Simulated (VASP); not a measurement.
Calculation: optB88-vdW, VASP's PBE PAW potentials (set 64) (plane waves; VASP).

The input files of a VASP run:

File POSCAR:
```
SnSe2
1
    3.8335786301     0.0000000000    -0.0000000000
   -1.9167893150     3.3199766965     0.0000000000
    0.0000000000    -0.0000000000     6.2410854112
Sn Se
1 2
Direct
  1.0000000000   0.0000000000   0.0000000000
  0.3333330000   0.6666670000   0.2527086819
  0.6666670000   0.3333330000   0.7472913181
```

**KPOINTS**
```
Regular mesh
0
gamma
6 6 3
```

INCAR:
```
! general
SYSTEM    =  SnSe2
PREC      =  Accurate
ENCUT     =  480
LREAL     =  .FALSE.
LASPH     =  .TRUE.

! electronic loop
EDIFF     =  1E-6
NELM      =  100
ALGO      =  Normal
LMAXMIX   =  4

! smearing
ISMEAR    =  0
SIGMA     =  0.05

! functional
GGA       =  BO
LUSE_VDW  =  .TRUE.
AGGAC     =  0.0
PARAM1    =  0.1833333333
PARAM2    =  0.22

! ions
IBRION    =  2
NSW       =  60
ISIF      =  3
EDIFFG    =  -0.02

! output
LWAVE     =  .FALSE.
LCHARG    =  .FALSE.
```

POTCAR, in this order: Sn_d Se (PBE.64 set). Program: vasp_std.

Energy and stress use the plane-wave basis of the starting cell.

Task: Estimate the energy per atom (σ→0), volume per atom.

Result: 
| Property | Value |
|---|---|
| energy per atom (σ→0) | -1.760 eV/atom |
| volume per atom | 27.15 Å³/atom |

### OSZICAR
```
...
       N       E                     dE             d eps       ncg     rms          rms(c)
DAV:   1    -0.528443345866E+01   -0.55885E-02   -0.25201E-01   679   0.582E+00    0.401E-01
DAV:   2    -0.528046897860E+01    0.39645E-02   -0.14579E-02   713   0.165E+00    0.202E-01
DAV:   3    -0.527911499142E+01    0.13540E-02   -0.36981E-03   705   0.877E-01    0.482E-02
DAV:   4    -0.527908359678E+01    0.31395E-04   -0.25028E-04   829   0.142E-01    0.257E-02
DAV:   5    -0.527907298708E+01    0.10610E-04   -0.18244E-05   728   0.452E-02    0.675E-03
DAV:   6    -0.527907338198E+01   -0.39490E-06   -0.37083E-06   536   0.209E-02
  11 F= -.52790734E+01 E0= -.52790734E+01  d E =-.572111E-03
```

The compound is SnSe2 in the 1T layered structure. This run relaxes it. Symmetry was kept, so distortions that lower it aren't found. The start isn't relaxed at this level: its largest force is 0.39 eV/Å.
